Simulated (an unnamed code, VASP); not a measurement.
# MgSe (MgSe (001), 3 units) in two plane-wave programs, part 2 of 2

One calculation is typed for both programs; each brings its own data sets and cutoff. How far apart do they land? The structure shown is the end of the VASP relaxation below.

VASP 6.6.1 and the unnamed code.

So far: Starting point; VASP: relaxation, PBE; the unnamed code: single point, PBE; Side by side.

### Step 5. VASP: band structure, PBE

Level of this step: PBE; plane waves and PAW (Mg, Se) (VASP).

Levels along a path test the potential and the projectors away from the mesh points.

INCAR

```
SYSTEM = MgSe
PREC = Normal
ENCUT = 300
EDIFF = 1E-06
NELM = 120
ISMEAR = 0
SIGMA = 0.05
LREAL = .FALSE.
ALGO = Fast
GGA = PE
NBANDS = 28
LORBIT = 11
LWAVE = .FALSE.
LCHARG = .TRUE.
IDIPOL = 3
LDIPOL = .TRUE.
DIPOL = 0.5 0.5 0.5
LVHAR = .TRUE.
LVACPOTAV = .TRUE.
LELF = .TRUE.
NEDOS = 1500
```

POSCAR

```
MgSe
1.0
    3.8608030300      0.0000000000      0.0000000000
    0.0000000000      3.8608030300      0.0000000000
    0.0000000000      0.0000000000     23.4600000000
Mg Se
3 3
Direct
    0.5000000000      0.5000000000      0.3879121663
    0.0000000000      0.0000000000      0.5000000000
    0.5000000000      0.5000000000      0.6120878337
    0.0000000000      0.0000000000      0.3789018208
    0.5000000000      0.5000000000      0.5000000000
    0.0000000000      0.0000000000      0.6210981792
```

KPOINTS

```
Automatic mesh
0
Gamma
8 8 1
0 0 0
```

KPOINTS_OPT

```
Line mode
14
Line-mode
Reciprocal
  0.50000000   0.50000000   0.00000000 M
  0.00000000   0.00000000   0.00000000 GAMMA

  0.00000000   0.00000000   0.00000000 GAMMA
  0.00000000   0.50000000   0.00000000 X

  0.00000000   0.50000000   0.00000000 X
  0.50000000   0.50000000   0.00000000 M
```

Potentials, in the order of the species: Mg and Se (PBE family, release 64).

The run is started by

```bash
> mpirun -np 2 vasp_std
```

Numbers of over 12 decimals in the logs are rounded to 6 here.

Output:

```text
[banner, memory and clock lines left out]
running    2 mpi-ranks, on    1 nodes
[...]
LDA part: xc-table for (Slater+PW92), standard interpolation
 POSCAR, INCAR and KPOINTS ok, starting setup
[...]
entering main loop
       N       E                     dE             d eps       ncg     rms          rms(c)
DAV:   1     0.102309792134E+03    0.10231E+03   -0.55464E+03   840   0.397E+02
DAV:   2    -0.794550356612E+01   -0.11026E+03   -0.10431E+03  1172   0.101E+02
DAV:   3    -0.227356843661E+02   -0.14790E+02   -0.14674E+02  1068   0.385E+01
DAV:   4    -0.230959091858E+02   -0.36022E+00   -0.35995E+00  1056   0.740E+00
[...]
RMM:  19    -0.218651443931E+02   -0.25534E-05   -0.94323E-08   827   0.785E-04    0.836E-04
RMM:  20    -0.218651502005E+02   -0.58074E-05   -0.16342E-07   954   0.109E-03    0.573E-04
RMM:  21    -0.218651510393E+02   -0.83883E-06   -0.56100E-09   746   0.476E-04
|                                                                             |
[...]
1 F= -.21865151E+02 E0= -.21865151E+02  d E =-.395665E-11
 Start KPOINTS_OPT (optional k-point list driver)
k-point batch [1-15\42]
       N       E                     dE             ncg
DAV:   1    -0.633384839029E+03   -0.52913E+04      840
DAV:   2    -0.218259688637E+04   -0.15492E+04     1144
DAV:   3    -0.238632897037E+04   -0.20373E+03     1084
DAV:   4    -0.239111237482E+04   -0.47834E+01     1076
DAV:   5    -0.239118158230E+04   -0.69207E-01     1144
DAV:   6    -0.239118290807E+04   -0.13258E-02     1108
DAV:   7    -0.239118295205E+04   -0.43978E-04     1136
DAV:   8    -0.239118295375E+04   -0.16956E-05      940
DAV:   9    -0.239118295386E+04   -0.11410E-06      672
[...]
k-point batch [31-42\42]
       N       E                     dE             ncg
DAV:   1     0.783105462418E+03   -0.74795E+04      672
DAV:   2    -0.463163362007E+03   -0.12463E+04      940
DAV:   3    -0.616492523744E+03   -0.15333E+03      868
DAV:   4    -0.620162732895E+03   -0.36702E+01      912
DAV:   5    -0.620215111036E+03   -0.52378E-01      880
DAV:   6    -0.620216155209E+03   -0.10442E-02      912
DAV:   7    -0.620216187950E+03   -0.32741E-04      896
DAV:   8    -0.620216189263E+03   -0.13134E-05      776
DAV:   9    -0.620216189377E+03   -0.11403E-06      620
```

From OUTCAR (step 5):

```text
  Total       -1.5813130     -1.5813130      0.1097521      0.0000000      0.0000000      0.0000000
  in kB       -7.2451122     -7.2451122      0.5028520      0.0000000      0.0000000      0.0000000
  external PRESSURE =      -4.6624575 kB  Pullay stress =       0.0000000 kB

 POSITION                                       TOTAL-FORCE (eV/Angst)
 -----------------------------------------------------------------------------------
      1.93040      1.93040      9.10042         0.000000     -0.000000     -0.015581
      0.00000      0.00000     11.73000         0.000000      0.000000      0.000000
      1.93040      1.93040     14.35958        -0.000000     -0.000000      0.015581
      0.00000      0.00000      8.88904        -0.000000      0.000000     -0.007845
      1.93040      1.93040     11.73000         0.000000      0.000000      0.000000
      0.00000      0.00000     14.57096         0.000000      0.000000      0.007845
 -----------------------------------------------------------------------------------
    total drift:                                0.000000     -0.000000      0.000000

  FREE ENERGIE OF THE ION-ELECTRON SYSTEM (eV)
  ---------------------------------------------------
  free  energy   TOTEN  =       -21.8651510393 eV

  energy  without entropy=      -21.8651510393  energy(sigma->0) =      -21.86515104

[... 1 part as in an earlier step ...]

[... 2 further parts left out ...]
[key lines of the parts left out:]
E-fermi :  -2.2301
```

### Step 6. The unnamed code: band structure, PBE

The same cell, functional, mesh and smearing now go to the unnamed code, which takes its cutoff from its data sets.

input.yaml

```yaml
crystal:
  lattice:
    - [3.86080303, 0.0, 0.0]
    - [0.0, 3.86080303, 0.0]
    - [0.0, 0.0, 23.46]
  atoms:
    - { symbol: Mg, position: [0.5, 0.5, 0.3879121663] }
    - { symbol: Mg, position: [0.0, 0.0, 0.5] }
    - { symbol: Mg, position: [0.5, 0.5, 0.6120878337] }
    - { symbol: Se, position: [0.0, 0.0, 0.3789018208] }
    - { symbol: Se, position: [0.5, 0.5, 0.5] }
    - { symbol: Se, position: [0.0, 0.0, 0.6210981792] }
hamiltonian:
  xc: pbe
  pseudopotentials: { kind: paw }
kpoints:
  mp_grid: { grid: [8, 8, 1] }
  band_path:
    path:
      - [0.5, 0.5, 0.0]
      - [0.46154, 0.46154, 0.0]
      - [0.42308, 0.42308, 0.0]
      - [0.34615, 0.34615, 0.0]
      - [0.30769, 0.30769, 0.0]
      - [0.23077, 0.23077, 0.0]
      - [0.19231, 0.19231, 0.0]
      - [0.15385, 0.15385, 0.0]
      - [0.07692, 0.07692, 0.0]
      - [0.03846, 0.03846, 0.0]
      - [0.0, 0.0, 0.0]
      - [0.0, 0.03846, 0.0]
      - [0.0, 0.07692, 0.0]
      - [0.0, 0.15385, 0.0]
      - [0.0, 0.19231, 0.0]
      - [0.0, 0.26923, 0.0]
      - [0.0, 0.30769, 0.0]
      - [0.0, 0.38462, 0.0]
      - [0.0, 0.42308, 0.0]
      - [0.0, 0.46154, 0.0]
      - [0.0, 0.5, 0.0]
      - [0.03846, 0.5, 0.0]
      - [0.11538, 0.5, 0.0]
      - [0.15385, 0.5, 0.0]
      - [0.19231, 0.5, 0.0]
      - [0.26923, 0.5, 0.0]
      - [0.30769, 0.5, 0.0]
      - [0.38462, 0.5, 0.0]
      - [0.42308, 0.5, 0.0]
      - [0.5, 0.5, 0.0]
    npoints: 1
scf:
  occupations: { method: gaussian, width: 0.05 }
  n_extra_bands: 9
efield:
  axis: 3
  dipole_correction: true
  ramp_width: 0.04
output:
  forces: true
  eigenvalues: true
  write_density: true
  write_potential: true
  elf: true
  volumetric_format: npy
```

The run is started by

```bash
> dft run input.yaml --threads 4 --pin off --max-ram 9216MiB --backend cpu --events-out ev --progress --plain --runs-dir out
```

Output:

```text
[...]
Crystal: 6 atoms, lattice volume = 349.690 Å³
Basis set: ecut = 420 eV, 6895 PW (Γ), exchange–correlation on 54×54×320 points (8 copies of the dense FFT grid, shifted against one another)
Bands: 48, of which v1, the nominal top of the filled ones, is band 39 counted from 1 (38 counted from 0)
Symmetry: 8 space group operations
k-points: 15 of 64
[...]
k-point 1: bands = [... 35 lower, -1.5695, -1.3154, -1.1002, -0.9122, 2.0204, 2.5133, 2.6507, 4.1773, ... 5 higher]
  k-point 2: bands = [... 35 lower, -1.6467, -1.2006, -1.1646, -0.8777, 2.8350, 2.8637, 3.2926, 4.3333, ... 5 higher]
  k-point 14: bands = [... 35 lower, -2.9098, -2.9098, -2.0270, -1.4704, 1.0003, 1.9254, 2.4377, 3.9632, ... 5 higher]
[key lines of the parts left out:]
SCF converged after 8 iterations
Free energy (F): -22185.489126 eV
Fermi energy:    0.062243 eV
Dipole field:    D = -0.000011 V/Å  (p = -0.000020 e·Å, saw-weighted, corrected)
Work function:   Φ+ = 4.4631 eV   Φ− = 4.4629 eV
```

Elapsed: 8.5 s, on 4 threads of Intel Xeon Platinum 8488C (Sapphire Rapids), shared host; peak memory 0.96 GiB; 32 s of CPU time.

### Step 7. Comparison

Compared:

```csv
quantity,unnamed code,VASP,difference
gap over the path points (eV),1.876,1.850,+0.026
```

Levels at points of the path, from each program's valence-band top (eV; 4 filled, then empty):

```csv
k (reciprocal lattice),unnamed code,VASP
0.500 0.500 0.000,-2.03 -2.03 -1.15 -0.59 1.88 2.80 3.31,-2.04 -2.04 -1.16 -0.60 1.85 2.77 3.30
0.462 0.462 0.000,-2.10 -2.01 -1.07 -0.62 1.97 2.82 3.34,-2.11 -2.02 -1.08 -0.62 1.94 2.79 3.32
0.423 0.423 0.000,-1.95 -1.91 -0.90 -0.68 2.23 2.91 3.41,-1.96 -1.91 -0.91 -0.68 2.21 2.88 3.40
0.346 0.346 0.000,-1.71 -1.59 -0.75 -0.56 3.10 3.44 3.81,-1.72 -1.59 -0.75 -0.56 3.08 3.41 3.80
0.308 0.308 0.000,-1.60 -1.54 -0.65 -0.47 3.57 3.88 4.21,-1.61 -1.55 -0.65 -0.47 3.55 3.86 4.19
0.231 0.231 0.000,-1.72 -1.12 -0.48 -0.33 4.27 4.59 4.97,-1.73 -1.12 -0.48 -0.33 4.26 4.58 4.96
0.192 0.192 0.000,-1.48 -0.88 -0.55 -0.19 4.28 4.41 4.75,-1.48 -0.88 -0.55 -0.19 4.27 4.40 4.73
0.154 0.154 0.000,-1.20 -0.64 -0.62 -0.10 3.92 4.12 4.27,-1.20 -0.64 -0.63 -0.10 3.90 4.11 4.26
0.077 0.077 0.000,-0.71 -0.47 -0.23 -0.15 2.84 3.35 3.54,-0.71 -0.47 -0.23 -0.15 2.82 3.34 3.53
0.038 0.038 0.000,-0.55 -0.30 -0.19 -0.10 2.42 3.06 3.36,-0.56 -0.30 -0.19 -0.10 2.40 3.04 3.34
```

At this near-relaxed geometry the largest component of a force difference is 7 meV/Å. Among the levels compared at these points, filled levels agree within 8 meV and empty ones within 27 meV.

### Step 8. What came out

```yaml
difference_in_gap_on_the_k_mesh_single_point_pbe: 0.025 eV
difference_in_gap_over_the_path_points_band_structure_pbe: 0.026 eV
```

What this shows: The difference in gap over the path points is 0.026 eV (band structure, PBE), within the 0.08 eV picked in this series as the mark of a large difference. How closely two codes agree says nothing of how well the functional describes the real material.

[Lines on the potential files, build, host, timing and source positions are cut from VASP's logs without a mark.]

[Logs are printed without paths, hosts, clocks, repeated set-up lines and the standing remarks that a program may print on its own settings, such as how far it seeks lower states.]

[Hosts, paths, dates, database ids (printed as entryN), source tags and the programs' standing remarks are cut or masked in the printed files.]
